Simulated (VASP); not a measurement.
VASP runs on La (dhcp) share one base input (PBE GGA, plane waves, VASP's PBE PAW potentials (set 64)) and change the settings named in each case.

**INCAR**
```
ALGO = Normal
EDIFF = 1E-6
ENCUT = 400
GGA = PE
ISIF = 2
ISMEAR = 1
LASPH = .TRUE.
LCHARG = .FALSE.
LMAXMIX = 6
LREAL = .FALSE.
LWAVE = .FALSE.
NELM = 100
PREC = Accurate
SIGMA = 0.1
SYSTEM = La
```

KPOINTS:
```
Automatic mesh
0
Gamma
9 9 3
0 0 0
```

**POSCAR**
```
La
12.160
  0.1550164474  -0.2684963816   0.0000000000
  0.1550164474   0.2684963816   0.0000000000
  0.0000000000   0.0000000000   1.0000000000
La
4
Direct
  0.0000000000   0.0000000000   0.5000000000
  0.0000000000   0.0000000000   0.0000000000
  0.3333330000   0.6666670000   0.2500000000
  0.6666670000   0.3333330000   0.7500000000
```

POTCAR, in this order: La (PBE.64 set). Program: vasp_std.

| change | E(σ→0) (eV/atom) | −TS (eV) |
|---|---|---|
| base run | -4.8830 | 0.0002 |
| ISMEAR = 0, NELECT = 43.5, SIGMA = 0.05 | -5.8607 | -0.0034 |
| ISMEAR = 0, NELECT = 43.9, SIGMA = 0.05 | ___ | ___ |
| ISMEAR = 0, NELECT = 43.98, SIGMA = 0.05 | -4.9222 | -0.0090 |
| ISMEAR = 0, NELECT = 44.02, SIGMA = 0.05 | ___ | ___ |
| ISMEAR = 0, NELECT = 44.1, SIGMA = 0.05 | -4.6868 | -0.0103 |
| ISMEAR = 0, NELECT = 44.5, SIGMA = 0.05 | -3.9025 | -0.0122 |

What belongs in the gaps?

- ISMEAR = 0, NELECT = 43.9, SIGMA = 0.05, E(σ→0) (eV/atom): -5.0790
- ISMEAR = 0, NELECT = 43.9, SIGMA = 0.05, −TS (eV): -0.0080
- ISMEAR = 0, NELECT = 44.02, SIGMA = 0.05, E(σ→0) (eV/atom): -4.8437
- ISMEAR = 0, NELECT = 44.02, SIGMA = 0.05, −TS (eV): -0.0095

Charged cells carry a uniform compensating background. Their energies depend on where the cell's mean electrostatic potential is set, so the fall in energy as electrons are removed is no ionization energy and doesn't mean that the charged metal is more stable. −TS is per cell and counts the states near the Fermi level. With so narrow a smearing on a 9×9×3 mesh, its trend may owe much to the k-point sampling and shouldn't be read as La's density of states.

Left out are runs that ran out of time, are held back, or changed the cell or the kind of run, fixed moments of cells without a moment, rows past the twelfth, gaps on odd meshes, pressures of charged cells and columns that move by less than the noise.

The compound is La in the dhcp structure. The cell was not relaxed at this level.
